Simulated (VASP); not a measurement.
**NiSe2 in VASP 6.6.1, relaxation**

INCAR

```
NBANDS = 18
ISIF = 3
LCHARG = .FALSE.
ENCUT = 600
LASPH = .TRUE.
PREC = Accurate
GGA = PE
SIGMA = 0.02
IBRION = 2
ISMEAR = -1
LREAL = .FALSE.
EDIFFG = -5E-3
EDIFF = 1E-7
NELM = 89
NSW = 1
LWAVE = .FALSE.
```

KPOINTS

```
KPOINTS created by Atomic Simulation Environment
0
Gamma
6 6 6
0 0 0
```

POSCAR

```
Ni Se
 1.0000000000000000
     0.0000000000000000    3.0464115123000002    3.0464115123000002
     3.0464115123000002    0.0000000000000000    3.0464115123000002
     3.0464115123000002    3.0464115123000002    0.0000000000000000
 Ni  Se
   1   2
Cartesian
  0.0000000000000000  0.0000000000000000  0.0000000000000000
  1.5232057561500001  1.5232057561500001  1.5232057561500001
  4.5696172684500000  4.5696172684500000  4.5696172684500000
```

The recommended PBE PAW datasets give the neutral cell 22 valence electrons.

Command

```
mpirun -np 1 vasp_std
```

OSZICAR

```
N       E                     dE             d eps       ncg     rms          rms(c)
DAV:   1     0.136573590494E+03    0.13657E+03   -0.10484E+04   576   0.133E+03
DAV:   2    -0.134795781553E+01   -0.13792E+03   -0.13123E+03   608   0.266E+02
DAV:   3    -0.130824259461E+02   -0.11734E+02   -0.11417E+02   690   0.827E+01
DAV:   4    -0.133350143703E+02   -0.25259E+00   -0.25115E+00   732   0.114E+01
DAV:   5    -0.133391072394E+02   -0.40929E-02   -0.40921E-02   764   0.146E+00    0.136E+01
DAV:   6    -0.207675782376E+02   -0.74285E+01   -0.46484E+01   618   0.120E+02    0.273E+01
DAV:   7    -0.128289758679E+02    0.79386E+01   -0.10558E+01   668   0.724E+01    0.746E+00
DAV:   8    -0.123169726997E+02    0.51200E+00   -0.36861E+00   702   0.291E+01    0.323E+00
DAV:   9    -0.123079869403E+02    0.89858E-02   -0.62123E-01   688   0.942E+00    0.104E+00
DAV:  10    -0.123015346096E+02    0.64523E-02   -0.19139E-02   824   0.186E+00    0.531E-01
DAV:  11    -0.122992415199E+02    0.22931E-02   -0.51238E-03   730   0.786E-01    0.170E-01
DAV:  12    -0.122991268168E+02    0.11470E-03   -0.24620E-04   764   0.154E-01    0.100E-01
DAV:  13    -0.122990543195E+02    0.72497E-04   -0.24877E-04   680   0.232E-01    0.117E-02
DAV:  14    -0.122990573717E+02   -0.30522E-05   -0.28497E-05   632   0.343E-02    0.158E-02
DAV:  15    -0.122990562615E+02    0.11102E-05   -0.24952E-06   726   0.231E-02    0.542E-03
DAV:  16    -0.122990563858E+02   -0.12430E-06   -0.79765E-07   734   0.108E-02    0.802E-04
DAV:  17    -0.122990564410E+02   -0.55151E-07   -0.70068E-08   368   0.189E-03
   1 F= -.12299056E+02 E0= -.12295068E+02  d E =-.122991E+02
```

Standard output (part)

```
POSCAR found type information on POSCAR NiSe
 POSCAR found :  2 types and       3 ions
 LDA part: xc-table for (Slater+PW92), standard interpolation
 POSCAR, INCAR and KPOINTS ok, starting setup
 WAVECAR not read
 entering main loop
 curvature:   0.00 expect dE= 0.000E+00 dE for cont linesearch  0.000E+00
 search vector abs. value=  0.380E-01
```

It didn't converge.

The fault: too few ionic steps.

The run took about 34 s on one core of a shared host (Intel Xeon Platinum 8488C) and held 0.2 GiB at most.
